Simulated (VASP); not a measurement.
Output of a VASP run:

File OUTCAR:
```
 ion  position               nearest neighbor table
   1  0.000  0.000  0.000-   7 2.22   6 2.22   8 2.22   5 2.22
   2  0.750  0.250  0.500-   6 2.22   5 2.22   7 2.22   8 2.22
   3  0.500  0.500  0.000-   5 2.15   6 2.15   7 2.15   8 2.15
   4  0.250  0.750  0.500-   5 2.15   6 2.15   7 2.15   8 2.15
   5  0.875  0.864  0.489-   3 2.15   4 2.15   1 2.22   2 2.22
   6  0.136  0.625  0.011-   3 2.15   4 2.15   1 2.22   2 2.22
   7  0.375  0.386  0.511-   3 2.15   4 2.15   2 2.22   1 2.22
   8  0.614  0.125  0.989-   3 2.15   4 2.15   2 2.22   1 2.22
  LATTYP: Found a body centered tetragonal cell.
 ALAT       =     5.0886244198
 C/A-ratio  =     1.9501733752
 Subroutine PRICEL returns:
 Original cell was already a primitive cell.
 Subroutine GETGRP returns: Found  8 space group operations
The static configuration has the point symmetry S_4 .
 The point group associated with its full space group is D_2d.
The dynamic configuration has the point symmetry S_4 .
 Subroutine INISYM returns: Found  8 space group operations
 Subroutine IBZKPT returns following result:
 Found     30 irreducible k-points:

 Following reciprocal coordinates:
            Coordinates               Weight
  0.000000  0.000000  0.000000      1.000000
  0.166667  0.000000  0.000000      8.000000
  0.333333 -0.000000  0.000000      8.000000
  0.500000  0.000000 -0.000000      4.000000
  0.166667  0.166667  0.000000      8.000000
  0.333333  0.166667  0.000000     16.000000
  0.500000  0.166667  0.000000     16.000000
 -0.333333  0.166667 -0.000000     16.000000
 -0.166667  0.166667  0.000000      4.000000
  0.333333  0.333333  0.000000      8.000000
  0.500000  0.333333  0.000000     16.000000
 -0.333333  0.333333  0.000000      4.000000
  0.500000  0.500000  0.000000      2.000000
  0.166667  0.166667  0.166667      8.000000
  0.333333  0.166667  0.166667      8.000000
 -0.166667  0.166667  0.166667      4.000000
  0.333333  0.333333  0.166667      4.000000
 -0.333333  0.333333  0.166667      8.000000
 -0.166667  0.333333  0.166667      8.000000
  0.500000  0.500000  0.166667      4.000000
 -0.333333  0.500000  0.166667     16.000000
 -0.166667  0.500000  0.166667      8.000000
 -0.333333 -0.333333  0.166667      8.000000
 -0.166667 -0.333333  0.166667      8.000000
 -0.166667 -0.166667  0.166667      2.000000
 -0.333333  0.333333  0.333333      4.000000
  0.500000  0.500000  0.333333      4.000000
 -0.333333  0.500000  0.333333      8.000000
 -0.333333 -0.333333  0.333333      2.000000
  0.500000  0.500000  0.500000      1.000000
   k-points           NKPTS =     30   k-points in BZ     NKDIM =     30   number of bands    NBANDS=     31
   number of dos      NEDOS =    301   number of ions     NIONS =      8
   total plane-waves  NPLWV = 110592
   dimension x,y,z NGX =    48 NGY =   48 NGZ =   48
   dimension x,y,z NGXF=    96 NGYF=   96 NGZF=   96
   ions per type =               2   2   4
   PREC   = accura    normal or accurate (medium, high low for compatibility)
   ISTART =      0    job   : 0-new  1-cont  2-samecut
   ICHARG =      2    charge: 1-file 2-atom 10-const
   ISPIN  =      1    spin polarized calculation?
   LNONCOLLINEAR =      F non collinear calculations
   LSORBIT =      F    spin-orbit coupling
   INIWAV =      1    electr: 0-lowe 1-rand  2-diag
   ENCUT  =  500.0 eV  36.75 Ry    6.06 a.u.  11.17 11.17 11.17*2*pi/ulx,y,z
   NELM   =    100;   NELMIN=  2; NELMDL= -5     # of ELM steps
   EDIFF  = 0.1E-05   stopping-criterion for ELM
   LREAL  =      F    real-space projection
   NLSPLINE    = F    spline interpolate recip. space projectors
   LMAXMIX     =    4 max onsite mixed and CHGCAR
   VOSKOWN=      0    Vosko Wilk Nusair interpolation
   EDIFFG = -.2E-01   stopping-criterion for IOM
   NSW    =     40    number of steps for IOM
   NBLOCK =      1;   KBLOCK =     40    inner block; outer block
   IBRION =      2    ionic relax: 0-MD 1-quasi-New 2-CG
   NFREE  =      1    steps in history (QN), initial steepest desc. (CG)
   ISIF   =      3    stress and relaxation
...
```

OSZICAR:
```
       N       E                     dE             d eps       ncg     rms          rms(c)
DAV:   1     0.343281191137E+03    0.34328E+03   -0.23185E+04  1860   0.176E+03
DAV:   2    -0.247277170486E+01   -0.34575E+03   -0.33704E+03  1923   0.382E+02
DAV:   3    -0.398408513659E+02   -0.37368E+02   -0.36536E+02  2203   0.122E+02
DAV:   4    -0.410509269253E+02   -0.12101E+01   -0.12057E+01  2260   0.224E+01
DAV:   5    -0.410773854766E+02   -0.26459E-01   -0.26444E-01  2299   0.339E+00    0.153E+01
DAV:   6    -0.391881011840E+02    0.18893E+01   -0.68452E+00  2339   0.810E+01    0.106E+01
DAV:   7    -0.391018096411E+02    0.86292E-01   -0.46508E+00  2156   0.182E+01    0.536E+00
DAV:   8    -0.390785393326E+02    0.23270E-01   -0.14425E-01  2900   0.360E+00    0.195E+00
DAV:   9    -0.390697042293E+02    0.88351E-02   -0.54613E-02  2394   0.446E+00    0.247E-01
DAV:  10    -0.390683663013E+02    0.13379E-02   -0.79973E-03  2878   0.139E+00    0.160E-01
DAV:  11    -0.390684641751E+02   -0.97874E-04   -0.13674E-03  2660   0.277E-01    0.956E-02
DAV:  12    -0.390685097892E+02   -0.45614E-04   -0.15016E-04  2192   0.705E-02    0.465E-02
DAV:  13    -0.390684910451E+02    0.18744E-04   -0.21754E-04  2822   0.108E-01    0.240E-02
DAV:  14    -0.390684896376E+02    0.14075E-05   -0.31263E-05  2370   0.626E-02    0.235E-02
DAV:  15    -0.390684879515E+02    0.16861E-05   -0.42021E-06  1804   0.189E-02    0.136E-02
DAV:  16    -0.390684876388E+02    0.31268E-06   -0.29696E-06  1622   0.954E-03
   1 F= -.23029984E+02 E0= -.23029984E+02  d E =-.230300E+02
```

File OUTCAR:
```
------------------------ aborting loop because EDIFF is reached ----------------------------------------
  FORCE on cell =-STRESS in cart. coord.  units (eV):
  Direction    XX          YY          ZZ          XY          YZ          ZX
  --------------------------------------------------------------------------------------
  Total       16.0203232     16.0203232     16.0575280      0.0000000      0.0000000      0.0000000
  in kB      199.7732961    199.7732961    200.2372403      0.0000000      0.0000000      0.0000000
  external PRESSURE =      -0.0720558 kB  Pullay stress =     200.0000000 kB
  volume of cell :      128.48
      direct lattice vectors                 reciprocal lattice vectors
    -2.544312210  2.544312210  4.961849930     0.000000000  0.196516763  0.100768868
     2.544312210 -2.544312210  4.961849930     0.196516763  0.000000000  0.100768868
     2.544312210  2.544312210 -4.961849930     0.196516763  0.196516763  0.000000000
 POSITION                                       TOTAL-FORCE (eV/Angst)
 -----------------------------------------------------------------------------------
      0.00000      0.00000      0.00000         0.000000     -0.000000     -0.000000
      0.00000      2.54431      2.48092         0.000000     -0.000000      0.000000
      0.00000      0.00000      4.96185         0.000000     -0.000000      0.000000
      2.54431      0.00000      2.48092         0.000000     -0.000000     -0.000000
      1.21831      1.27216      6.20231         0.002268     -0.000000      0.000000
      1.27216     -1.21831      3.72139        -0.000000     -0.002268     -0.000000
      1.32600      1.27216      1.24046        -0.002268     -0.000000     -0.000000
      1.27216      3.76262     -1.24046         0.000000      0.002268      0.000000
 -----------------------------------------------------------------------------------
    total drift:                                0.000011      0.000011      0.000006
  FREE ENERGIE OF THE ION-ELECTRON SYSTEM (eV)
  ---------------------------------------------------
  free  energy   TOTEN  =       -39.0684876388 eV

  energy  without entropy=      -39.0684876388  energy(sigma->0) =      -39.06848764
  enthalpy is  TOTEN    =       -23.0299844902 eV   P V=       16.0385031486

 reached required accuracy - stopping structural energy minimisation
```
(Selected blocks of OUTCAR.)

### POSCAR
```
ZnSiP2
1
   -2.5443122099     2.5443122099     4.9618499300
    2.5443122099    -2.5443122099     4.9618499300
    2.5443122099     2.5443122099    -4.9618499300
Zn Si P
2 2 4
Direct
  0.0000000000   0.0000000000   0.0000000000
  0.7500000000   0.2500000000   0.5000000000
  0.5000000000   0.5000000000   0.0000000000
  0.2500000000   0.7500000000   0.5000000000
  0.8750000000   0.8644180809   0.4894180809
  0.1355819191   0.6250000000   0.0105819191
  0.3750000000   0.3855819191   0.5105819191
  0.6144180809   0.1250000000   0.9894180809
```

Question: Write an INCAR and KPOINTS that could have produced this output.

Answer: This is not unique; one that fits is the input of the run itself, PBEsol GGA, plane waves, VASP's PBE PAW potentials (set 64).

**INCAR**
```
! general
SYSTEM   =  ZnSiP2
PREC     =  Accurate
ENCUT    =  500   ! plane-wave cut-off (eV)
LREAL    =  .FALSE.   ! projection in real space or not
LASPH    =  .TRUE.

! electronic loop
EDIFF    =  1E-6
NELM     =  100   ! most electronic steps
ALGO     =  Normal
LMAXMIX  =  4   ! l cut-off of mixed one-centre charges

! smearing
ISMEAR   =  0
SIGMA    =  0.05   ! width (eV)

! functional
GGA      =  PS

! ions
IBRION   =  2
NSW      =  40   ! most ionic steps
ISIF     =  3   ! ions, shape and volume
EDIFFG   =  -0.02
PSTRESS  =  200

! output
LWAVE    =  .FALSE.
LCHARG   =  .FALSE.
```

### KPOINTS
```
Automatic mesh
0
Gamma
6 6 6
0 0 0
```

POTCAR, in this order: Zn Si P (PBE.64 set). Program: vasp_std.

The compound is ZnSiP2 in the chalcopyrite structure. It was relaxed first under an external pressure of 20 GPa.
